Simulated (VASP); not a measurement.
Data:

```
Co2CsAs2
1.0
   -1.90055     1.90055     7.53960
    1.90055    -1.90055     7.53960
    1.90055     1.90055    -7.53960
Cs Co As
1 2 2
Direct
  0.00000   0.00000   0.00000
  0.75000   0.25000   0.50000
  0.25000   0.75000   0.50000
  0.33601   0.33601   0.00000
  0.66399   0.66399   0.00000
```

Computed with PBEsol GGA, VASP's PBE PAW potentials (set 64) (plane waves; VASP). Run with 300 eV cut-off, 6×6×6 Γ-centred mesh, Gaussian smearing of 0.14 eV, potentials Cs_sv Co As.

At this cut-off the stress carries a Pulay error, which pulls relaxed volumes low.

Q: Give the force on each atom (eV/Å).

A: 
```
atom     Fx     Fy      Fz
----  -----  -----  ------
Cs1   0.000  0.000   0.000
Co2   0.000  0.000   0.000
Co3   0.000  0.000   0.000
As4   0.000  0.000  -0.142
As5   0.000  0.000   0.142
```

Q: Give the stress tensor in GPa (positive for a compressed cell).

A: 
```
-2.76   0.00   0.00
 0.00  -2.76   0.00
 0.00   0.00  -2.54
```
The pressure is its mean diagonal, -2.69 GPa.

The structure comes from a computed database's Co2CsAs2 entry (I4/mmm); how it stands against other phases isn't given here. The cell was not relaxed at this level. The k-mesh is coarse (spacing up to 0.39 per Å, 2π included), so the numbers may not be converged in it. The run is not spin-polarised, so no magnetic state was tried. The electron count is odd and the run is not spin-polarised, which forces a metal. VASP warned that the highest band is occupied, so more bands are needed.
